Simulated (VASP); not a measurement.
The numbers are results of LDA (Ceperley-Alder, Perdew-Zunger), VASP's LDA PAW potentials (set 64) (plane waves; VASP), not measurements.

VASP input:

INCAR:
```
SYSTEM = C
PREC = Accurate
ENCUT = 620
EDIFF = 1E-6
NELM = 100
ALGO = Normal
LREAL = .FALSE.
LASPH = .TRUE.
ISMEAR = 0
SIGMA = 0.05
LWAVE = .FALSE.
LCHARG = .FALSE.
IBRION = 2
ISIF = 3
NSW = 30
EDIFFG = -0.01
LATTICE_CONSTRAINTS = .FALSE. .FALSE. .TRUE.
```

File KPOINTS:
```
Automatic mesh
0
Gamma
9 9 6
```

**POSCAR**
```
C
1
    2.5004472555     0.0000000000     0.0000000000
    0.0000000000     2.5004472555     0.0000000000
    0.0000000000     0.0000000000     3.5354913071
C
4
Direct
  0.0000000000   0.0000000000   0.0000000000
  0.5000000000   0.0000000000   0.2500000000
  0.5000000000   0.5000000000   0.5000000000
  0.0000000000   0.5000000000   0.7500000000
```

POTCAR, in this order: C (LDA.64 set). Program: vasp_std.

Output

**OSZICAR**
```
       N       E                     dE             d eps       ncg     rms          rms(c)
DAV:   1     0.370664881908E+02    0.37066E+02   -0.99338E+03  1440   0.152E+03
DAV:   2    -0.394503825575E+02   -0.76517E+02   -0.69614E+02  2116   0.234E+02
DAV:   3    -0.421988458220E+02   -0.27485E+01   -0.27292E+01  1852   0.423E+01
DAV:   4    -0.422245629721E+02   -0.25717E-01   -0.25677E-01  1788   0.466E+00
DAV:   5    -0.422249931292E+02   -0.43016E-03   -0.43003E-03  1808   0.544E-01    0.828E+00
DAV:   6    -0.409520225655E+02    0.12730E+01   -0.88905E-01  1560   0.745E+00    0.481E+00
DAV:   7    -0.405089324395E+02    0.44309E+00   -0.10035E+00  1636   0.802E+00    0.105E+00
DAV:   8    -0.405082444048E+02    0.68803E-03   -0.17951E-02  1780   0.118E+00    0.448E-02
DAV:   9    -0.405082290572E+02    0.15348E-04   -0.22415E-04  1712   0.135E-01    0.240E-02
DAV:  10    -0.405082335309E+02   -0.44737E-05   -0.69891E-06  1780   0.239E-02    0.387E-03
DAV:  11    -0.405082331664E+02    0.36448E-06   -0.80490E-07  1208   0.769E-03
   1 F= -.40508233E+02 E0= -.40508233E+02  d E =-.405082E+02
       N       E                     dE             d eps       ncg     rms          rms(c)
DAV:   1    -0.405082637395E+02   -0.30209E-04   -0.32916E-03  1620   0.590E-01    0.329E-02
DAV:   2    -0.405082541128E+02    0.96267E-05   -0.60688E-05  1792   0.727E-02    0.194E-02
DAV:   3    -0.405082482074E+02    0.59054E-05   -0.12316E-05  1716   0.283E-02    0.271E-03
DAV:   4    -0.405082481825E+02    0.24931E-07   -0.16697E-07  1028   0.399E-03
   2 F= -.40508248E+02 E0= -.40508248E+02  d E =-.150160E-04
       N       E                     dE             d eps       ncg     rms          rms(c)
DAV:   1    -0.405082810577E+02   -0.32850E-04   -0.66760E-04  1604   0.265E-01    0.148E-02
DAV:   2    -0.405082790962E+02    0.19615E-05   -0.12260E-05  1772   0.326E-02    0.875E-03
DAV:   3    -0.405082778828E+02    0.12134E-05   -0.23965E-06  1268   0.127E-02    0.985E-04
DAV:   4    -0.405082778875E+02   -0.47240E-08   -0.12005E-07   876   0.376E-03
   3 F= -.40508278E+02 E0= -.40508278E+02  d E =-.447211E-04
```

OUTCAR:
```
------------------------ aborting loop because EDIFF is reached ----------------------------------------
  FORCE on cell =-STRESS in cart. coord.  units (eV):
  Direction    XX          YY          ZZ          XY          YZ          ZX
  --------------------------------------------------------------------------------------
  Total       -0.1246352     -0.1246352     -0.0010656      0.0000000      0.0000000      0.0000000
  in kB       -9.0406127     -9.0406127     -0.0772956      0.0000000      0.0000000      0.0000000
  external PRESSURE =      -6.0528404 kB  Pullay stress =       0.0000000 kB
  volume of cell :       22.09
      direct lattice vectors                 reciprocal lattice vectors
     2.500447256  0.000000000  0.000000000     0.399928452  0.000000000  0.000000000
     0.000000000  2.500447256  0.000000000     0.000000000  0.399928452  0.000000000
     0.000000000  0.000000000  3.532791728     0.000000000  0.000000000  0.283062257
 POSITION                                       TOTAL-FORCE (eV/Angst)
 -----------------------------------------------------------------------------------
      0.00000      0.00000      0.00000        -0.000000      0.000000      0.000000
      1.25022      0.00000      0.88320         0.000000     -0.000000      0.000000
      1.25022      1.25022      1.76640        -0.000000      0.000000      0.000000
      0.00000      1.25022      2.64959         0.000000     -0.000000     -0.000000
 -----------------------------------------------------------------------------------
    total drift:                                0.000000      0.000000      0.000000
  FREE ENERGIE OF THE ION-ELECTRON SYSTEM (eV)
  ---------------------------------------------------
  free  energy   TOTEN  =       -40.5082778875 eV

  energy  without entropy=      -40.5082778875  energy(sigma->0) =      -40.50827789

 reached required accuracy - stopping structural energy minimisation
```
(Selected blocks of OUTCAR.)

CONTCAR:
```
C
   1.00000000000000
     2.5004472555000001    0.0000000000000000    0.0000000000000000
     0.0000000000000000    2.5004472555000001    0.0000000000000000
     0.0000000000000000    0.0000000000000000    3.5327917278765844
  C
     4
Direct
     0.0000000000000000    0.0000000000000000    0.0000000000000000
     0.5000000000000000    0.0000000000000000    0.2500000000000000
     0.5000000000000000    0.5000000000000000    0.5000000000000000
     0.0000000000000000    0.5000000000000000    0.7500000000000000
```

The compound is C in the diamond structure. This cell is a bulk cell standing for a film held at an in-plane strain of +0 % and +0 %. Unstrained diamond is cubic (c = √2 a). Here the held in-plane length is slightly longer than the one at which this run's stress would vanish, so the small shortening of c and the in-plane stress of -9 kB are numerical leftovers, not a real tetragonal distortion. Symmetry was kept, so distortions that lower it aren't found.
